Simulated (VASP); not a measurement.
Computed with PBE GGA, VASP's PBE PAW potentials (set 64) (plane waves; VASP).

VASP input:

### POSCAR
```
HgS
1.0
  0.0000000000   2.9835000000   2.9835000000
  2.9835000000   0.0000000000   2.9835000000
  2.9835000000   2.9835000000   0.0000000000
Hg S
1 1
direct
  0.0000000000   0.0000000000   0.0000000000
  0.2500000000   0.2500000000   0.2500000000
```

KPOINTS:
```
kpoints
0
G
  7 7 7
```

**INCAR**
```
! general
SYSTEM =HgS
PREC   =Accurate
ENCUT  =400
LREAL  =.FALSE.   ! projection in real space or not
LASPH  =.TRUE.   ! aspherical one-centre terms

! electronic loop
EDIFF  =1E-6
NELM   =100   ! most electronic steps
ALGO   =Normal
IMIX   =4
AMIX   =0.6
BMIX   =1.0
LMAXMIX=6   ! l cut-off of mixed one-centre charges

! smearing
ISMEAR =0   ! Gaussian
SIGMA  =0.05   ! width (eV)

! functional
GGA    =PE   ! PBE

! ions
ISIF   =2   ! forces and stress, cell fixed

! output
LWAVE  =.FALSE.
LCHARG =.FALSE.
```

POTCAR, in this order: Hg S (PBE.64 set). Program: vasp_std.

Unless said otherwise, spin-orbit coupling is left out, though it shifts the bands of the heavy elements here.

**Question.** Estimate the energy per atom (σ→0), band gap (on the k-mesh).

**Answer.** 
| Property | Value |
|---|---|
| energy per atom (σ→0) | -2.275 eV/atom |
| band gap (on the k-mesh) | none (metal, semimetal or under 0.01 eV) |

OSZICAR:
```
...
DAV:   6    -0.457459063738E+01    0.42549E+00   -0.20625E+00   770   0.221E+01    0.756E+00
DAV:   7    -0.454984068618E+01    0.24750E-01   -0.29287E-01   545   0.779E+00    0.294E+00
DAV:   8    -0.455160663807E+01   -0.17660E-02   -0.28125E-02   530   0.134E+00    0.393E-01
DAV:   9    -0.455094401372E+01    0.66262E-03   -0.13765E-03   605   0.347E-01    0.146E-01
DAV:  10    -0.455093272644E+01    0.11287E-04   -0.47332E-04   525   0.162E-01    0.320E-02
DAV:  11    -0.455093610528E+01   -0.33788E-05   -0.10801E-05   595   0.335E-02    0.153E-02
DAV:  12    -0.455093577038E+01    0.33490E-06   -0.69636E-07   378   0.664E-03
   1 F= -.45509358E+01 E0= -.45508233E+01  d E =-.224873E-03
```

The compound is HgS in the zinc blende structure, metacinnabar; cinnabar is the stable form. The cell was not relaxed at this level. The run is one of a series of settings (AMIX = 0.6, BMIX = 1.0, IMIX = 4 against the base run), some of them coarse on purpose.
